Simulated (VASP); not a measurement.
# ZrPdSe2S2 in VASP: single point with PBE

Aim: the single point of ZrPdSe2S2 with PBE.

All numbers are computed with VASP 6.6.1; they aren't measurements. Logs are shortened: lines on timing, memory, paths and dates and some standing lists are left out, and cuts for length are marked.

### 1 The cell of the first run

The cell holds a slab with vacuum, 6 atoms: a = 3.653 Å, b = 3.653 Å, c = 40.200 Å, α = 90.00°, β = 90.00°, γ = 120.00°.

### 2 Single point, PBE

INCAR

```
SYSTEM = ZrPdSe2S2
ALGO = Normal
DIPOL = 0.5 0.5 0.504
EDIFF = 1E-6
ENCUT = 520
GGA = PE
IDIPOL = 3
ISIF = 2
ISMEAR = 0
LASPH = .True.
LCHARG = .False.
LDIPOL = .True.
LREAL = .False.
LUSENCCL = .False.
LWAVE = .False.
NBANDS = 32
NELM = 100
PREC = Accurate
SIGMA = 0.01
```

KPOINTS

```
k-points
0
Gamma
  6 6 1
  0 0 0
```

POSCAR

```
ZrPdSe2S2
1.0
    3.6532621571      0.0000000000      0.0000000000
   -1.8266310786      3.1638178348      0.0000000000
    0.0000000000      0.0000000000     40.2000000000
Zr S Se Pd
1 2 2 1
Direct
    0.0000000000      0.0000000000      0.4357880113
    0.3333333333      0.6666666667      0.4713113825
    0.0000000000      0.0000000000      0.6055722564
    0.6666666667      0.3333333333      0.3944277436
    0.6666666667      0.3333333333      0.5429295732
    0.3333333333      0.6666666667      0.5758215770
```

Potentials or basis: VASP PAW PBE potentials, release 64 (Zr_sv, S, Se, Pd).

On the command line:

```sh
$ cat potpaw_PBE.64/Zr_sv/POTCAR potpaw_PBE.64/S/POTCAR potpaw_PBE.64/Se/POTCAR potpaw_PBE.64/Pd/POTCAR > POTCAR
$ mpirun -np 1 vasp_std > vasp.out
```

OUTCAR:

```text
SYSTEM = ZrPdSe2S2
   EDIFF = 1E-6
   ENCUT = 520
   GGA = PE
   ISIF = 2
   ISMEAR = 0
   LASPH = .True.
   LREAL = .False.
   NELM = 100
   PREC = Accurate

 ion  position               nearest neighbor table
   1  0.000  0.000  0.436-   2 2.55   2 2.55   2 2.55   4 2.69   4 2.69   4 2.69
   2  0.333  0.667  0.471-   1 2.55   1 2.55   1 2.55
   3  0.000  0.000  0.606-   6 2.42   6 2.42   6 2.42
   4  0.667  0.333  0.394-   1 2.69   1 2.69   1 2.69
   5  0.667  0.333  0.543-   6 2.49   6 2.49   6 2.49
   6  0.333  0.667  0.576-   3 2.42   3 2.42   3 2.42   5 2.49   5 2.49   5 2.49

  LATTYP: Found a hexagonal cell.
 ALAT       =     3.6532621571
 C/A-ratio  =    11.0038640183

  Lattice vectors:

 A1 = (   3.6532621571,   0.0000000000,   0.0000000000)
 A2 = (  -1.8266310786,   3.1638178348,   0.0000000000)
 A3 = (   0.0000000000,   0.0000000000,  40.2000000000)

Analysis of symmetry for initial positions (statically):
=====================================================================
 Subroutine PRICEL returns:
 Original cell was already a primitive cell.

 Routine SETGRP: Setting up the symmetry group for a
 hexagonal supercell.

 Subroutine GETGRP returns: Found  6 space group operations
 (whereof  6 operations were pure point group operations)
 out of a pool of 24 trial point group operations.

The static configuration has the point symmetry C_3v.

Analysis of symmetry for dynamics (positions and initial velocities):
=====================================================================
 Subroutine PRICEL returns:
 Original cell was already a primitive cell.

 Routine SETGRP: Setting up the symmetry group for a
 hexagonal supercell.

 Subroutine GETGRP returns: Found  6 space group operations
 (whereof  6 operations were pure point group operations)
 out of a pool of 24 trial point group operations.

The dynamic configuration has the point symmetry C_3v.

 Subroutine INISYM returns: Found  6 space group operations
 (whereof  6 operations are pure point group operations),
 and found     1 'primitive' translations

----------------------------------------------------------------------------------------

                                     Primitive cell

  volume of cell :     464.6419

  direct lattice vectors                    reciprocal lattice vectors
     3.653262157  0.000000000  0.000000000     0.273727961  0.158036912 -0.000000000
    -1.826631079  3.163817835  0.000000000     0.000000000  0.316073824  0.000000000
     0.000000000  0.000000000 40.200000000     0.000000000 -0.000000000  0.024875622

  length of vectors
     3.653262157  3.653262157 40.200000000     0.316073824  0.316073824  0.024875622

  position of ions in fractional coordinates (direct lattice)
     0.000000000  0.000000000  0.435788011
     0.333333333  0.666666667  0.471311382
     0.000000000  0.000000000  0.605572256
     0.666666667  0.333333333  0.394427744
     0.666666667  0.333333333  0.542929573
     0.333333333  0.666666667  0.575821577

  ion indices of the primitive-cell ions
   primitive index   ion index
                 1           1
                 2           2
                 3           3
                 4           4
                 5           5
                 6           6

----------------------------------------------------------------------------------------

 KPOINTS: k-points

Automatic generation of k-mesh.
 Grid dimensions read from file:
 generate k-points for:    6    6    1

 Generating k-lattice:

  Cartesian coordinates                     Fractional coordinates (reciprocal lattice)
     0.045621327  0.026339485 -0.000000000     0.166666667  0.000000000  0.000000000
     0.000000000  0.052678971  0.000000000     0.000000000  0.166666667  0.000000000
     0.000000000 -0.000000000  0.024875622     0.000000000  0.000000000  1.000000000

  Length of vectors
     0.052678971  0.052678971  0.024875622

  Shift w.r.t. Gamma in fractional coordinates (k-lattice)
     0.000000000  0.000000000  0.000000000

 Subroutine IBZKPT returns following result:
 ===========================================

 Found      7 irreducible k-points:

 Following reciprocal coordinates:
            Coordinates               Weight
  0.000000  0.000000  0.000000      1.000000
  0.166667  0.000000  0.000000      6.000000
  0.333333  0.000000  0.000000      6.000000
  0.500000  0.000000  0.000000      3.000000
  0.166667  0.166667  0.000000      6.000000
  0.333333  0.166667  0.000000     12.000000
  0.333333  0.333333  0.000000      2.000000
   k-points           NKPTS =      7   k-points in BZ     NKDIM =      7   number of bands    NBANDS=     32
   number of dos      NEDOS =    301   number of ions     NIONS =      6
   total plane-waves  NPLWV = 235200
   dimension x,y,z NGX =    28 NGY =   28 NGZ =  300
   dimension x,y,z NGXF=    56 NGYF=   56 NGZF=  600
   ions per type =               1   2   2   1
   NGX,Y,Z   is equivalent  to a cutoff of  12.74, 12.74, 12.41 a.u.
   NGXF,Y,Z  is equivalent  to a cutoff of  25.48, 25.48, 24.81 a.u.
 SYSTEM =  ZrPdSe2S2
   PREC   = accura    normal or accurate (medium, high low for compatibility)
   ISTART =      0    job   : 0-new  1-cont  2-samecut
   ICHARG =      2    charge: 1-file 2-atom 10-const
   ISPIN  =      1    spin polarized calculation?
   LNONCOLLINEAR =      F non collinear calculations
   LSORBIT =      F    spin-orbit coupling
   LASPH  =      T    aspherical Exc in radial PAW
   ENCUT  =  520.0 eV  38.22 Ry    6.18 a.u.   6.79  6.79 74.75*2*pi/ulx,y,z
   NELM   =    100;   NELMIN=  2; NELMDL= -5     # of ELM steps
   EDIFF  = 0.1E-05   stopping-criterion for ELM
   LREAL  =      F    real-space projection
   EDIFFG = 0.1E-04   stopping-criterion for IOM
   NSW    =      0    number of steps for IOM
   IBRION =     -1    ionic relax: 0-MD 1-quasi-New 2-CG
   NFREE  =      0    steps in history (QN), initial steepest desc. (CG)
   ISIF   =      2    stress and relaxation
   ISYM   =      2    0-nonsym 1-usesym 2-fastsym
   POTIM  = 0.5000    time-step for ionic-motion
   TEBEG  =    0.0;   TEEND  =   0.0 temperature during run
   PSTRESS=    0.0 pullay stress
   NELECT =      46.0000    total number of electrons
   NUPDOWN=      -1.0000    fix difference up-down
   EMIN   =  10.00;   EMAX   =-10.00  energy-range for DOS
   EFERMI =   0.00;   METHOD = LEGACY
   ISMEAR =     0;   SIGMA  =   0.01  broadening in eV -4-tet -1-fermi 0-gaus
   EFERMI_NEDOS =   21; number of points for ismear=-14 and -15
   IALGO  =     38    algorithm
   IMIX   =      4    mixing-type and parameters
     AMIX     =   0.40;   BMIX     =  1.00
     AMIX_MAG =   1.60;   BMIX_MAG =  1.00
  volume/ion in A,a.u.               =      77.44       522.59
  Fermi-wavevector in a.u.,A,eV,Ry     =   0.757335  1.431155  7.803706  0.573556
  Thomas-Fermi vector in A             =   1.855658
   LORBIT       =      0    0 simple, 1 ext, 2 COOP (PROOUT), +10 PAW based schemes
   GGA     = PE    functional components
   LHFCALC =     F    Hartree Fock is set to
   AEXX    =    0.0000 exact exchange contribution
   IVDW    =     0    specifies the selected vdW correction
   LEPSILON=     F    determine dielectric tensor
   LRPA    =     F    only Hartree local field effects (RPA)
 non-spin polarized calculation
 Gauss-broadening in eV      SIGMA  =   0.01
  energy-cutoff  :      520.00
  volume of cell :      464.64
 maximum number of plane-waves:     12549
 NGX is ok and might be reduce to    28
   NGX = 13   NGY = 13   NGZ =149

 dipolmoment           0.000000      0.000000     -0.041426 electrons x Angstroem

 number of electron      46.0000005 magnetization

 dipolmoment           0.000000      0.000000      0.045065 electrons x Angstroem

 Free energy of the ion-electron system (eV)
  ---------------------------------------------------
  ext. energy  EPLUGINS =         0.00000000
  ---------------------------------------------------
  free energy    TOTEN  =       -33.85576524 eV

  energy without entropy =      -33.85576524  energy(sigma->0) =      -33.85576524

 E-fermi :  -2.6952     XC(G=0):  -3.0968

 val. band max:       -2.8829771264   @ k =   0.0000   0.0000   0.0000
 cond. band min:      -2.5532895465   @ k =   0.5000   0.0000   0.0000
 fundamental gap:      0.3296875799
 Fermi energy:        -2.6951979722

 k-point     1 :       0.0000    0.0000    0.0000
  band No.  band energies     occupation
      1     -52.2558      2.00000
      2     -30.3303      2.00000
      3     -30.1796      2.00000
      4     -30.1796      2.00000
      5     -16.5947      2.00000
      6     -16.0341      2.00000
[... 24 lines left out ...]
     31       1.9497      0.00000
     32       2.5903      0.00000

 k-point     2 :       0.1667    0.0000    0.0000
  band No.  band energies     occupation
      1     -52.2508      2.00000
      2     -30.3150      2.00000
      3     -30.2478      2.00000
      4     -30.1943      2.00000
      5     -16.3343      2.00000
      6     -15.7692      2.00000
[... 24 lines left out ...]
     31       2.6489      0.00000
     32       3.2360      0.00000

 k-point     3 :       0.3333    0.0000    0.0000
  band No.  band energies     occupation
      1     -52.2407      2.00000
      2     -30.3826      2.00000
      3     -30.2826      2.00000
      4     -30.2236      2.00000
      5     -15.7224      2.00000
      6     -15.2771      2.00000
[... 24 lines left out ...]
     31       3.0465      0.00000
     32       3.5682      0.00000

 k-point     4 :       0.5000    0.0000    0.0000
  band No.  band energies     occupation
      1     -52.2357      2.00000
      2     -30.4478      2.00000
      3     -30.2669      2.00000
      4     -30.2381      2.00000
      5     -15.3432      2.00000
      6     -15.1779      2.00000
[... 24 lines left out ...]
     31       2.5825      0.00000
     32       3.3700      0.00000

 k-point     5 :       0.1667    0.1667    0.0000
  band No.  band energies     occupation
      1     -52.2433      2.00000
      2     -30.3360      2.00000
      3     -30.2915      2.00000
      4     -30.2291      2.00000
      5     -15.8935      2.00000
      6     -15.3587      2.00000
[... 24 lines left out ...]
     31       3.5471      0.00000
     32       3.9688      0.00000

 k-point     6 :       0.3333    0.1667    0.0000
  band No.  band energies     occupation
      1     -52.2357      2.00000
      2     -30.4128      2.00000
      3     -30.2757      2.00000
      4     -30.2657      2.00000
      5     -15.3712      2.00000
      6     -15.0947      2.00000
[... 24 lines left out ...]
     31       3.5808      0.00000
     32       4.1155      0.00000

 k-point     7 :       0.3333    0.3333    0.0000
  band No.  band energies     occupation
      1     -52.2332      2.00000
      2     -30.3693      2.00000
      3     -30.3585      2.00000
      4     -30.2598      2.00000
      5     -15.2068      2.00000
      6     -14.9914      2.00000
[... 24 lines left out ...]
     31       4.4806      0.00000
     32       4.6287      0.00000

------------------------ aborting loop because EDIFF is reached ----------------------------------------

 vacuum level on the upper side and lower side of the slab       (xc-potential included)         0.296        -0.356

  FORCE on cell =-STRESS in cart. coord.  units (eV):
  Direction    XX          YY          ZZ          XY          YZ          ZX
  --------------------------------------------------------------------------------------
  -------------------------------------------------------------------------------------
  Total        1.9817343      1.9817343      1.3398140     -0.0000000     -0.0000000     -0.0000000
  in kB        6.8334126      6.8334126      4.6199442     -0.0000000     -0.0000000     -0.0000000
  external PRESSURE =       6.0955898 kB  Pullay stress =       0.0000000 kB

 VOLUME and BASIS-vectors are now :
 -----------------------------------------------------------------------------
  energy-cutoff  :      520.00
  volume of cell :      464.64
      direct lattice vectors                 reciprocal lattice vectors
     3.653262157  0.000000000  0.000000000     0.273727961  0.158036912 -0.000000000
    -1.826631079  3.163817835  0.000000000     0.000000000  0.316073824  0.000000000
     0.000000000  0.000000000 40.200000000     0.000000000 -0.000000000  0.024875622

 POSITION                                       TOTAL-FORCE (eV/Angst)
 -----------------------------------------------------------------------------------
      0.00000      0.00000     17.51868         0.000000      0.000000     -0.075610
     -0.00000      2.10921     18.94672         0.000000     -0.000000     -0.016178
      0.00000      0.00000     24.34400        -0.000000      0.000000      0.064917
      1.82663      1.05461     15.85600         0.000000      0.000000     -0.118128
      1.82663      1.05461     21.82577         0.000000      0.000000      0.045292
     -0.00000      2.10921     23.14803        -0.000000     -0.000000      0.099707
 -----------------------------------------------------------------------------------
    total drift:                                0.000000     -0.000000     -0.000314

  FREE ENERGIE OF THE ION-ELECTRON SYSTEM (eV)
  ---------------------------------------------------
  free  energy   TOTEN  =       -33.8557652354 eV

  energy  without entropy=      -33.8557652354  energy(sigma->0) =      -33.85576524

 vacuum level on the upper side and lower side of the slab         3.404         2.702
```

It took 59 s on 1 × NVIDIA H100 80GB with 1 thread of Intel Xeon Platinum 8481C at 2.70GHz (Sapphire Rapids), shared host; peak memory 1.5 GiB.

What came out:

```
Free energy            : -33.8558 eV
Largest force          : 0.118 eV/Å
Band gap on the k mesh : 0.33 eV, indirect (least direct gap 1.06 eV)
```

Forces in eV/Å, atoms in the order of the input:
```
Zr   0.000  0.000 -0.076
S    0.000  0.000 -0.016
S    0.000  0.000  0.065
Se   0.000  0.000 -0.118
Se   0.000  0.000  0.045
Pd   0.000  0.000  0.100
```

Levels at points of the mesh, in eV from the valence-band top:
| k point | band 19 | band 20 | band 21 | band 22 | band 23 | band 24 | band 25 | band 26 | band 27 | band 28 |
| --- | --- | --- | --- | --- | --- | --- | --- | --- | --- | --- |
| (0.00, 0.00, 0.00) | -0.23 | -0.13 | -0.13 | 0.00 | 0.00 | 1.12 | 1.12 | 1.84 | 2.36 | 2.36 |
| (0.50, 0.00, 0.00) | -1.91 | -1.78 | -1.73 | -1.23 | -1.13 | 0.33 | 1.85 | 2.14 | 2.88 | 3.26 |
